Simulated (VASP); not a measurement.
Here is the system:

```xyz
5
Lattice="3.8156 0.0000 0.0000 0.0000 3.8156 0.0000 0.0000 0.0000 3.8156" Properties=species:S:1:pos:R:3 pbc="T T T"
Sr     0.0000     0.0000     0.0000
V      1.9078     1.9078     1.9078
O      1.9078     0.0000     1.9078
O      0.0000     1.9078     1.9078
O      1.9078     1.9078     0.0000
```

The numbers are results of PBEsol GGA, VASP's PBE PAW potentials (set 64) (plane waves; VASP 6.6.1), not measurements. Numerical set-up: 600 eV cut-off, 12×12×12 Γ-centred mesh, first-order Methfessel-Paxton smearing of 0.10 eV, potentials Sr_sv V_sv O.

Each row applies one change to this cell, which was relaxed at other settings and keeps the small stress of the first row; at a fixed cut-off the stress holds a Pulay part, so it need not integrate to ΔE exactly. Stress is in GPa, positive when the cell is compressed.

| change | ΔE (meV/atom) | σxx | σyy | σzz | largest shear component, with its sign (GPa) | largest force (eV/Å) |
|---|---|---|---|---|---|---|
| none | 0.0 | -0.29 | -0.29 | -0.29 | 0.00 | 0.000 |
| uniaxial strain of +0.5 % along z | 0.3 | -0.85 | -0.85 | -2.06 | 0.00 | 0.000 |
| uniaxial strain of -0.5 % along z | 0.4 | 0.30 | 0.30 | 1.60 | 0.00 | 0.000 |
| uniaxial strain of +1.0 % along z | 1.2 | -1.42 | -1.42 | -3.73 | 0.00 | 0.000 |
| uniaxial strain of -1.0 % along z | 1.4 | 0.89 | 0.89 | 3.58 | 0.00 | 0.000 |
| uniaxial strain of +1.5 % along z | 2.6 | -1.97 | -1.97 | -5.30 | 0.00 | 0.000 |
| uniaxial strain of -1.5 % along z | 3.2 | 1.51 | 1.51 | 5.68 | 0.00 | 0.000 |
| uniaxial strain of +2.0 % along z | 4.6 | -2.52 | -2.52 | -6.79 | 0.00 | 0.000 |
| uniaxial strain of -2.0 % along z | 5.7 | 2.14 | 2.14 | 7.87 | 0.00 | 0.000 |
| uniaxial strain of +2.5 % along z | 7.1 | -3.05 | -3.05 | -8.18 | 0.00 | 0.000 |
| uniaxial strain of -2.5 % along z | 8.9 | 2.80 | 2.80 | 10.18 | 0.00 | 0.000 |
| uniaxial strain of +3.0 % along z | 10.1 | -3.57 | -3.57 | -9.48 | 0.00 | 0.000 |
| uniaxial strain of -3.0 % along z | 13.0 | 3.47 | 3.47 | 12.60 | 0.00 | 0.000 |

Failed runs are left out, and for metals the shear rows, which the mesh's noise covers.

The compound is SrVO3 in the cubic perovskite structure. The run is not spin-polarised, so no magnetic state was tried. The electron count is odd and the run is not spin-polarised, which forces a metal.
